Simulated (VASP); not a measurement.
Consider the following.

```xyz
64
Lattice="11.3689 0.0000 0.0000 0.0000 11.3689 0.0000 0.0000 0.0000 11.3689" Properties=species:S:1:pos:R:3 pbc="T T T"
Na     5.6844     0.0000     0.0000
Na     8.5266     2.8422     0.0000
Na     8.5266     0.0000     2.8422
Na     0.0000     0.0000     0.0000
Na     2.8422     2.8422     0.0000
Na     5.6844     5.6844     0.0000
Na     8.5266     8.5266     0.0000
Na     2.8422     0.0000     2.8422
Na     5.6844     2.8422     2.8422
Na     8.5266     5.6844     2.8422
Na     5.6844     0.0000     5.6844
Na     8.5266     2.8422     5.6844
Na     8.5266     0.0000     8.5266
Na     0.0000     5.6844     0.0000
Na     2.8422     8.5266     0.0000
Na     0.0000     2.8422     2.8422
Na     2.8422     5.6844     2.8422
Na     5.6844     8.5266     2.8422
Na     0.0000     0.0000     5.6844
Na     2.8422     2.8422     5.6844
Na     8.5266     8.5266     5.6844
Na     2.8422     0.0000     8.5266
Na     5.6844     2.8422     8.5266
Na     8.5266     5.6844     8.5266
Na     0.0000     8.5266     2.8422
Na     0.0000     5.6844     5.6844
Na     2.8422     8.5266     5.6844
Na     0.0000     2.8422     8.5266
Na     2.8422     5.6844     8.5266
Na     5.6844     8.5266     8.5266
Na     0.0000     8.5266     8.5266
Cl     8.5266     2.8422     2.8422
Cl     0.0000     5.6844     2.8422
Cl     0.0000     2.8422     5.6844
Cl     2.8422     2.8422     2.8422
Cl     5.6731     5.6678     2.8435
Cl     8.5266     8.5266     2.8422
Cl     0.0000     0.0000     2.8422
Cl     5.6417     2.7950     5.6494
Cl     8.5313     5.7315     5.7245
Cl     0.0000     8.5266     5.6844
Cl     8.5266     2.8422     8.5266
Cl     0.0000     5.6844     8.5266
Cl     0.0000     2.8422     0.0000
Cl     2.8422     8.5266     2.8422
Cl     5.6844     0.0000     2.8422
Cl     2.8541     5.6608     5.7021
Cl     5.6951     8.5459     5.6885
Cl     8.5266     0.0000     5.6844
Cl     2.8422     2.8422     8.5266
Cl     5.6967     5.7316     8.5433
Cl     8.5266     8.5266     8.5266
Cl     0.0000     0.0000     8.5266
Cl     5.6844     2.8422     0.0000
Cl     8.5266     5.6844     0.0000
Cl     0.0000     8.5266     0.0000
Cl     2.8422     0.0000     5.6844
Cl     2.8422     8.5266     8.5266
Cl     5.6844     0.0000     8.5266
Cl     2.8422     5.6844     0.0000
Cl     5.6844     8.5266     0.0000
Cl     8.5266     0.0000     0.0000
Cl     2.8422     0.0000     0.0000
Ca     5.6791     5.6567     5.7233
```

Computed with PBE GGA, VASP's PBE PAW potentials (set 64) (plane waves; VASP 6.6.1). Run with PREC = Normal, LREAL = Auto, ISYM = 0, EDIFF = 1E-5, 400 eV cut-off, 1×1×1 Γ-centred mesh, Gaussian smearing of 0.050 eV, potentials Na_pv Cl Ca_sv. Starting moments (MAGMOM): 64*0.0156. The cell's moment is fixed (NUPDOWN = 1).

The supercell is sampled at Γ alone, which is coarse: total energies, pressure and levels can be off, energies of defects by several tenths of an eV.

**Question.** The ions are relaxed. Give the cell that the relaxation ends in.

**Answer.** 
```xyz
64
Lattice="11.3689 0.0000 0.0000 0.0000 11.3689 0.0000 0.0000 0.0000 11.3689" Properties=species:S:1:pos:R:3 pbc="T T T"
Na     5.6844    11.3684     0.0003
Na     8.5362     2.8327     0.0001
Na     8.5360     0.0001     2.8326
Na     0.0001    11.3687    11.3688
Na     2.8323     2.8324    11.3687
Na     5.6845     5.6852     0.0049
Na     8.5360     8.5365     0.0003
Na     2.8328    11.3684     2.8326
Na     5.6829     2.7887     2.7875
Na     8.5750     5.6853     2.7980
Na     5.6836    11.3639     5.6835
Na     8.5727     2.7953     5.6846
Na     8.5367     0.0008     8.5366
Na     0.0001     5.6845     0.0013
Na     2.8330     8.5363     0.0002
Na    11.3685     2.8327     2.8323
Na     2.7919     5.6834     2.7952
Na     5.6844     8.5729     2.7949
Na    11.3686    11.3683     5.6844
Na     2.7850     2.7858     5.6839
Na     8.5775     8.5833     5.6856
Na     2.8323     0.0001     8.5364
Na     5.6836     2.7941     8.5749
Na     8.5803     5.6871     8.5849
Na     0.0001     8.5360     2.8329
Na     0.0009     5.6851     5.6857
Na     2.7946     8.5733     5.6851
Na    11.3688     2.8326     8.5362
Na     2.7925     5.6852     8.5817
Na     5.6850     8.5846     8.5783
Na     0.0002     8.5366     8.5359
Cl     8.5100     2.8605     2.8607
Cl    11.3680     5.6845     2.8692
Cl    11.3656     2.8679     5.6848
Cl     2.8554     2.8570     2.8558
Cl     5.6839     5.6803     2.9387
Cl     8.5109     8.5103     2.8580
Cl    11.3686    11.3687     2.8510
Cl     5.6789     2.9261     5.6825
Cl     8.4378     5.6897     5.6943
Cl     0.0014     8.5014     5.6842
Cl     8.5079     2.8602     8.5086
Cl     0.0009     5.6843     8.5031
Cl    11.3681     2.8511    11.3683
Cl     2.8590     8.5085     2.8600
Cl     5.6846    11.3663     2.8653
Cl     2.9304     5.6792     5.6911
Cl     5.6840     8.4354     5.6854
Cl     8.5022     0.0024     5.6842
Cl     2.8591     2.8582     8.5119
Cl     5.6860     5.6900     8.4454
Cl     8.5124     8.5151     8.5133
Cl     0.0001     0.0009     8.5178
Cl     5.6850     2.8678    11.3676
Cl     8.5017     5.6841     0.0045
Cl     0.0003     8.5176     0.0002
Cl     2.8651    11.3655     5.6844
Cl     2.8574     8.5123     8.5115
Cl     5.6846     0.0023     8.5021
Cl     2.8674     5.6845     0.0029
Cl     5.6842     8.5017     0.0026
Cl     8.5180     0.0009     0.0004
Cl     2.8510    11.3686     0.0001
Ca     5.6843     5.6792     5.6934
``` The cell ends with 1.00 μB, on the first 30 sites 0.01 0.01 0.01 0.01 0.01 0.01 0.01 0.01 0.01 0.01 0.01 0.01 0.01 0.01 0.01 0.01 0.01 0.01 0.01 0.01 0.01 0.01 0.01 0.01 0.01 0.01 0.01 0.01 0.01 0.01 μB.

**Question.** How much energy does the relaxation gain?

**Answer.** The energy (σ→0) changes by -4.8 meV/atom, in 9 ionic steps.

```tsv
step	E(σ→0) (eV)	max force (eV/Å)	pressure (GPa)	volume (Å³)
1	-216.6599	0.550	0.33	1469.44
2	-216.7651	0.459	0.36	1469.44
3	-216.9477	0.138	0.42	1469.44
4	-216.9597	0.084	0.47	1469.44
5	-216.9598	0.078	0.46	1469.44
6	-216.9629	0.055	0.46	1469.44
7	-216.9662	0.042	0.45	1469.44
8	-216.9663	0.045	0.45	1469.44
9	-216.9668	0.015	0.45	1469.44
```

The cell is a supercell with a defect, built from NaCl (rock salt): Ca_Na.
